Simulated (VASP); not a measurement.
# IrC (F-43m) in VASP: density of states with PBE

Aim: the density of states of IrC with PBE.

Everything below comes from runs of VASP 6.6.1. Logs are shortened: lines on timing, memory, paths and dates and some standing lists are left out, and cuts for length are marked.

### Step 1. Starting point

The structure is cubic, space group F-43m (No. 216). The conventional cell has a = 4.621 Å, b = 4.621 Å, c = 4.621 Å, α = 90.00°, β = 90.00°, γ = 90.00°. Ir (site symmetry -43m) has 4 C at 2.00 Å as nearest neighbours. Around C (site symmetry -43m) lie 4 Ir at 2.00 Å.

The cell was built by a generator and needn't be a form met in nature.

### Step 2. Density of states, PBE

The input, POSCAR:

```
IrC
1.0
    0.0000000000      2.3104287723      2.3104287723
    2.3104287723      0.0000000000      2.3104287723
    2.3104287723      2.3104287723      0.0000000000
Ir C
1 1
Direct
    0.0000000000      0.0000000000      0.0000000000
    0.2500000000      0.2500000000      0.2500000000
```

The input, INCAR.step1:

```
SYSTEM = IrC
  ALGO = Normal
  EDIFF = 1E-6
  ENCUT = 520
  GGA = PE
  ISIF = 2
  ISMEAR = 0
  LASPH = .TRUE.
  LCHARG = .TRUE.
  LMAXMIX = 4
  LREAL = .FALSE.
  LWAVE = .FALSE.
  NBANDS = 14
  NELM = 60
  PREC = Accurate
  SIGMA = 0.1
```

The input, KPOINTS.step1:

```
k-points
0
G
  20 20 20
  0 0 0
```

The input, INCAR.step2:

```
SYSTEM = IrC
  ALGO = Normal
  EDIFF = 1E-6
  ENCUT = 520
  GGA = PE
  ICHARG = 11
  ISIF = 2
  ISMEAR = -5
  LASPH = .TRUE.
  LCHARG = .FALSE.
  LMAXMIX = 4
  LORBIT = 11
  LREAL = .FALSE.
  LWAVE = .FALSE.
  NBANDS = 14
  NEDOS = 2001
  NELM = 60
  PREC = Accurate
  SIGMA = 0.1
```

The input, KPOINTS.step2:

```
k-points
0
G
  30 30 30
  0 0 0
```

Potentials or basis: VASP PAW PBE potentials, release 64 (Ir, C).

The run is started by

```sh
$ cat potpaw_PBE.64/Ir/POTCAR potpaw_PBE.64/C/POTCAR > POTCAR
$ cp INCAR.step1 INCAR
$ cp KPOINTS.step1 KPOINTS
$ mpirun -np 1 vasp_std > vasp.out
$ cp INCAR.step2 INCAR
$ cp KPOINTS.step2 KPOINTS
$ mpirun -np 1 vasp_std > vasp.out
```

OUTCAR:

```text
SYSTEM = IrC
   EDIFF = 1E-6
   ENCUT = 520
   GGA = PE
   ICHARG = 11
   ISIF = 2
   ISMEAR = -5
   LASPH = .TRUE.
   LORBIT = 11
   LREAL = .FALSE.
   NELM = 60
   PREC = Accurate

 ion  position               nearest neighbor table
   1  0.000  0.000  0.000-   2 2.00   2 2.00   2 2.00   2 2.00
   2  0.250  0.250  0.250-   1 2.00   1 2.00   1 2.00   1 2.00

  LATTYP: Found a face centered cubic cell.
 ALAT       =     4.6208575446

  Lattice vectors:

 A1 = (   0.0000000000,   2.3104287723,   2.3104287723)
 A2 = (   2.3104287723,   0.0000000000,   2.3104287723)
 A3 = (   2.3104287723,   2.3104287723,   0.0000000000)

Analysis of symmetry for initial positions (statically):
=====================================================================
 Subroutine PRICEL returns:
 Original cell was already a primitive cell.

 Routine SETGRP: Setting up the symmetry group for a
 face centered cubic supercell.

 Subroutine GETGRP returns: Found 24 space group operations
 (whereof 24 operations were pure point group operations)
 out of a pool of 48 trial point group operations.

The static configuration has the point symmetry T_d .

Analysis of symmetry for dynamics (positions and initial velocities):
=====================================================================
 Subroutine PRICEL returns:
 Original cell was already a primitive cell.

 Routine SETGRP: Setting up the symmetry group for a
 face centered cubic supercell.

 Subroutine GETGRP returns: Found 24 space group operations
 (whereof 24 operations were pure point group operations)
 out of a pool of 48 trial point group operations.

The dynamic configuration has the point symmetry T_d .

 Subroutine INISYM returns: Found 24 space group operations
 (whereof 24 operations are pure point group operations),
 and found     1 'primitive' translations

----------------------------------------------------------------------------------------

                                     Primitive cell

  volume of cell :      24.6665

  direct lattice vectors                    reciprocal lattice vectors
     0.000000000  2.310428772  2.310428772    -0.216410047  0.216410047  0.216410047
     2.310428772  0.000000000  2.310428772     0.216410047 -0.216410047  0.216410047
     2.310428772  2.310428772  0.000000000     0.216410047  0.216410047 -0.216410047

  length of vectors
     3.267439705  3.267439705  3.267439705     0.374833197  0.374833197  0.374833197

  position of ions in fractional coordinates (direct lattice)
     0.000000000  0.000000000  0.000000000
     0.250000000  0.250000000  0.250000000

  ion indices of the primitive-cell ions
   primitive index   ion index
                 1           1
                 2           2

----------------------------------------------------------------------------------------

 KPOINTS: k-points

Automatic generation of k-mesh.
 Grid dimensions read from file:
 generate k-points for:   30   30   30

 Generating k-lattice:

  Cartesian coordinates                     Fractional coordinates (reciprocal lattice)
    -0.007213668  0.007213668  0.007213668     0.033333333  0.000000000  0.000000000
     0.007213668 -0.007213668  0.007213668     0.000000000  0.033333333  0.000000000
     0.007213668  0.007213668 -0.007213668     0.000000000  0.000000000  0.033333333

  Length of vectors
     0.012494440  0.012494440  0.012494440

  Shift w.r.t. Gamma in fractional coordinates (k-lattice)
     0.000000000  0.000000000  0.000000000

 TETIRR: Found   3593 inequivalent tetrahedra from   162000

 Subroutine IBZKPT returns following result:
 ===========================================

 Found    752 irreducible k-points:

 Following reciprocal coordinates:
            Coordinates               Weight
  0.000000  0.000000  0.000000      1.000000
  0.033333  0.000000  0.000000      8.000000
  0.066667  0.000000  0.000000      8.000000
  0.100000  0.000000  0.000000      8.000000
  0.133333  0.000000  0.000000      8.000000
  0.166667  0.000000  0.000000      8.000000
[... 16 lines left out ...]
  0.233333  0.033333  0.000000     24.000000
  0.266667  0.033333  0.000000     24.000000
 [... further k-points ...]
   k-points           NKPTS =    752   k-points in BZ     NKDIM =    752   number of bands    NBANDS=     14
   number of dos      NEDOS =   2001   number of ions     NIONS =      2
   total plane-waves  NPLWV =  13824
   dimension x,y,z NGX =    24 NGY =   24 NGZ =   24
   dimension x,y,z NGXF=    48 NGYF=   48 NGZF=   48
   ions per type =               1   1
   NGX,Y,Z   is equivalent  to a cutoff of  12.21, 12.21, 12.21 a.u.
   NGXF,Y,Z  is equivalent  to a cutoff of  24.42, 24.42, 24.42 a.u.
 SYSTEM =  IrC
   PREC   = accura    normal or accurate (medium, high low for compatibility)
   ISTART =      0    job   : 0-new  1-cont  2-samecut
   ICHARG =     11    charge: 1-file 2-atom 10-const
   ISPIN  =      1    spin polarized calculation?
   LNONCOLLINEAR =      F non collinear calculations
   LSORBIT =      F    spin-orbit coupling
   LASPH  =      T    aspherical Exc in radial PAW
   ENCUT  =  520.0 eV  38.22 Ry    6.18 a.u.   6.08  6.08  6.08*2*pi/ulx,y,z
   NELM   =     60;   NELMIN=  2; NELMDL=  0     # of ELM steps
   EDIFF  = 0.1E-05   stopping-criterion for ELM
   LREAL  =      F    real-space projection
   EDIFFG = 0.1E-04   stopping-criterion for IOM
   NSW    =      0    number of steps for IOM
   IBRION =     -1    ionic relax: 0-MD 1-quasi-New 2-CG
   NFREE  =      0    steps in history (QN), initial steepest desc. (CG)
   ISIF   =      2    stress and relaxation
   ISYM   =      2    0-nonsym 1-usesym 2-fastsym
   POTIM  = 0.5000    time-step for ionic-motion
   TEBEG  =    0.0;   TEEND  =   0.0 temperature during run
   PSTRESS=    0.0 pullay stress
   NELECT =      13.0000    total number of electrons
   NUPDOWN=      -1.0000    fix difference up-down
   EMIN   =  10.00;   EMAX   =-10.00  energy-range for DOS
   EFERMI =   0.00;   METHOD = LEGACY
   ISMEAR =    -5;   SIGMA  =   0.10  broadening in eV -4-tet -1-fermi 0-gaus
   EFERMI_NEDOS =   21; number of points for ismear=-14 and -15
   IALGO  =     38    algorithm
   IMIX   =      4    mixing-type and parameters
     AMIX     =   0.40;   BMIX     =  1.00
     AMIX_MAG =   1.60;   BMIX_MAG =  1.00
  volume/ion in A,a.u.               =      12.33        83.23
  Fermi-wavevector in a.u.,A,eV,Ry     =   1.322371  2.498919 23.792038  1.748665
  Thomas-Fermi vector in A             =   2.452057
   LORBIT       =     11    0 simple, 1 ext, 2 COOP (PROOUT), +10 PAW based schemes
   GGA     = PE    functional components
   LHFCALC =     F    Hartree Fock is set to
   AEXX    =    0.0000 exact exchange contribution
   IVDW    =     0    specifies the selected vdW correction
   LEPSILON=     F    determine dielectric tensor
   LRPA    =     F    only Hartree local field effects (RPA)
 non-spin polarized calculation
 Fermi weights with tetrahedron method with Bloechl corrections
  energy-cutoff  :      520.00
  volume of cell :       24.67
 maximum number of plane-waves:       684

 number of electron      13.0000000 magnetization

 Free energy of the ion-electron system (eV)
  ---------------------------------------------------
  ext. energy  EPLUGINS =         0.00000000
  ---------------------------------------------------
  free energy    TOTEN  =       -17.00154627 eV

  energy without entropy =      -17.00154627  energy(sigma->0) =      -17.00154627

 E-fermi :   7.4803     XC(G=0): -12.3290

 val. band max:        7.5003849182   @ k =  -0.2667   0.3667   0.1333
 cond. band min:       7.4830518842   @ k =   0.4333   0.1667   0.0000
 fundamental gap:     -0.0173330340
 Fermi energy:         7.4802725661

 k-point     1 :       0.0000    0.0000    0.0000
  band No.  band energies     occupation
      1      -6.7056      2.00000
      2       0.8157      2.00000
      3       0.8157      2.00000
      4       0.8157      2.00000
      5       5.1038      2.00000
      6       5.1038      2.00000
      7      10.9978      0.00000
      8      13.7635      0.00000
      9      13.7635      0.00000
     10      13.7635      0.00000
     11      21.1795      0.00000
     12      21.1795      0.00000
     13      21.1795      0.00000
     14      25.2166      0.00000

 k-point     2 :       0.0333    0.0000    0.0000
  band No.  band energies     occupation
      1      -6.6859      2.00000
      2       0.8031      2.00000
      3       0.8263      2.00000
      4       0.8263      2.00000
      5       5.0971      2.00000
      6       5.0971      2.00000
      7      11.0438      0.00000
      8      13.7110      0.00000
      9      13.7560      0.00000
     10      13.7560      0.00000
     11      20.9859      0.00000
     12      21.1944      0.00000
     13      21.1944      0.00000
     14      25.3319      0.00000

 k-point     3 :       0.0667    0.0000    0.0000
  band No.  band energies     occupation
      1      -6.6274      2.00000
      2       0.7673      2.00000
      3       0.8575      2.00000
      4       0.8575      2.00000
      5       5.0784      2.00000
      6       5.0784      2.00000
      7      11.1766      0.00000
      8      13.5569      0.00000
      9      13.7309      0.00000
     10      13.7309      0.00000
     11      20.4877      0.00000
     12      21.2397      0.00000
     13      21.2397      0.00000
     14      25.5988      0.00000

 k-point     4 :       0.1000    0.0000    0.0000
  band No.  band energies     occupation
      1      -6.5320      2.00000
      2       0.7142      2.00000
      3       0.9073      2.00000
      4       0.9073      2.00000
      5       5.0520      2.00000
      6       5.0520      2.00000
      7      11.3772      0.00000
      8      13.3157      0.00000
      9      13.6817      0.00000
     10      13.6817      0.00000
     11      19.8342      0.00000
     12      21.3172      0.00000
     13      21.3172      0.00000
     14      25.8842      0.00000

 k-point     5 :       0.1333    0.0000    0.0000
  band No.  band energies     occupation
      1      -6.4031      2.00000
      2       0.6527      2.00000
      3       0.9722      2.00000
      4       0.9722      2.00000
      5       5.0244      2.00000
      6       5.0244      2.00000
      7      11.5939      0.00000
      8      13.0313      0.00000
      9      13.5992      0.00000
     10      13.5992      0.00000
     11      19.1394      0.00000
[... 276 lines left out ...]
 k-point    22 :       0.2000    0.0333    0.0000
  band No.  band energies     occupation
      1      -6.1121      2.00000
      2       0.5425      2.00000
      3       1.1044      2.00000
      4       1.1296      2.00000
      5       4.8932      2.00000
      6       5.0940      2.00000
      7      11.5332      0.00000
      8      12.8884      0.00000
      9      13.2082      0.00000
     10      13.4783      0.00000
     11      18.1180      0.00000
     12      21.4709      0.00000
     13      21.8015      0.00000
     14      26.3494      0.00000

 k-point    23 :       0.2333    0.0333    0.0000
  band No.  band energies     occupation
      1      -5.9226      2.00000
      2       0.5141      2.00000
      3       1.1835      2.00000
      4       1.2110      2.00000
      5       4.8934      2.00000
      6       5.1133      2.00000
      7      11.0376      0.00000
      8      12.9883      0.00000
      9      13.1023      0.00000
     10      13.3731      0.00000
     11      17.6219      0.00000
     12      21.6539      0.00000
     13      21.9961      0.00000
     14      26.4307      0.00000

 k-point    24 :       0.2667    0.0333    0.0000
  band No.  band energies     occupation
      1      -5.7249      2.00000
      2       0.5173      2.00000
      3       1.2585      2.00000
      4       1.2870      2.00000
      5       4.9239      2.00000
      6       5.1566      2.00000
      7      10.3979      0.00000
      8      12.7287      0.00000
      9      12.9926      0.00000
     10      13.6127      0.00000
     11      17.2657      0.00000
     12      21.8614      0.00000
     13      22.1913      0.00000
     14      26.4382      0.00000

 [... further k-points ...]

------------------------ aborting loop because EDIFF is reached ----------------------------------------

  FORCE on cell =-STRESS in cart. coord.  units (eV):
  Direction    XX          YY          ZZ          XY          YZ          ZX
  --------------------------------------------------------------------------------------
  -------------------------------------------------------------------------------------
  Total        0.3102481      0.3102481      0.3102481      0.0000000      0.0000000      0.0000000
  in kB       20.1517120     20.1517120     20.1517120      0.0000000      0.0000000      0.0000000
  external PRESSURE =      20.1517120 kB  Pullay stress =       0.0000000 kB

 VOLUME and BASIS-vectors are now :
 -----------------------------------------------------------------------------
  energy-cutoff  :      520.00
  volume of cell :       24.67
      direct lattice vectors                 reciprocal lattice vectors
     0.000000000  2.310428772  2.310428772    -0.216410047  0.216410047  0.216410047
     2.310428772  0.000000000  2.310428772     0.216410047 -0.216410047  0.216410047
     2.310428772  2.310428772  0.000000000     0.216410047  0.216410047 -0.216410047

 POSITION                                       TOTAL-FORCE (eV/Angst)
 -----------------------------------------------------------------------------------
      0.00000      0.00000      0.00000         0.000000      0.000000      0.000000
      1.15521      1.15521      1.15521        -0.000000     -0.000000     -0.000000
 -----------------------------------------------------------------------------------
    total drift:                               -0.000000     -0.000000     -0.000000

  FREE ENERGIE OF THE ION-ELECTRON SYSTEM (eV)
  ---------------------------------------------------
  free  energy   TOTEN  =       -17.0015462685 eV

  energy  without entropy=      -17.0015462685  energy(sigma->0) =      -17.00154627

 total charge

# of ion       s       p       d       tot
------------------------------------------
    1        0.756   0.690   7.209   8.654
    2        0.873   1.489   0.000   2.362
--------------------------------------------------
tot          1.629   2.179   7.209  11.017
```

Run time: 60 s. Hardware: 1 thread of Intel Xeon 6975P-C (Granite Rapids), shared host; peak memory 0.37 GiB.

What came out:

* Valence electrons inside the program's atomic spheres: Ir 8.65; C 2.36

States per cell in windows of 1 eV (zero at the Fermi level; states under -8 eV left out):
| from (eV) | total | Ir1_d | C2_p | Ir1_p | Ir1_s | C2_s | C2_d |
| --- | --- | --- | --- | --- | --- | --- | --- |
| -8.0 | 0.87 | 0.39 | 0.16 | 0.02 | 0.10 | 0.01 | 0.00 |
| -7.0 | 2.07 | 1.02 | 0.41 | 0.11 | 0.12 | 0.01 | 0.00 |
| -6.0 | 2.03 | 1.09 | 0.43 | 0.10 | 0.09 | 0.00 | 0.00 |
| -5.0 | 0.97 | 0.50 | 0.23 | 0.07 | 0.04 | 0.00 | 0.00 |
| -4.0 | 0.63 | 0.40 | 0.04 | 0.05 | 0.02 | 0.00 | 0.00 |
| -3.0 | 1.79 | 1.42 | 0.07 | 0.06 | 0.03 | 0.00 | 0.00 |
| -2.0 | 1.59 | 1.42 | 0.04 | 0.02 | 0.02 | 0.00 | 0.00 |
| -1.0 | 0.99 | 0.57 | 0.10 | 0.08 | 0.09 | 0.01 | 0.00 |
| 0.0 | 0.49 | 0.22 | 0.08 | 0.07 | 0.04 | 0.01 | 0.00 |
| 1.0 | 0.83 | 0.44 | 0.10 | 0.12 | 0.02 | 0.03 | 0.00 |
| 2.0 | 1.04 | 0.48 | 0.19 | 0.17 | 0.02 | 0.02 | 0.00 |
| 3.0 | 1.31 | 0.54 | 0.31 | 0.21 | 0.01 | 0.03 | 0.00 |
| 4.0 | 0.83 | 0.32 | 0.21 | 0.11 | 0.01 | 0.03 | 0.00 |
| 5.0 | 0.51 | 0.19 | 0.15 | 0.04 | 0.01 | 0.02 | 0.00 |
| 6.0 | 0.41 | 0.07 | 0.08 | 0.01 | 0.03 | 0.05 | 0.00 |
| 7.0 | 0.42 | 0.03 | 0.05 | 0.01 | 0.05 | 0.06 | 0.00 |

Caveat: tetrahedron occupations give inexact forces and stress in metals.
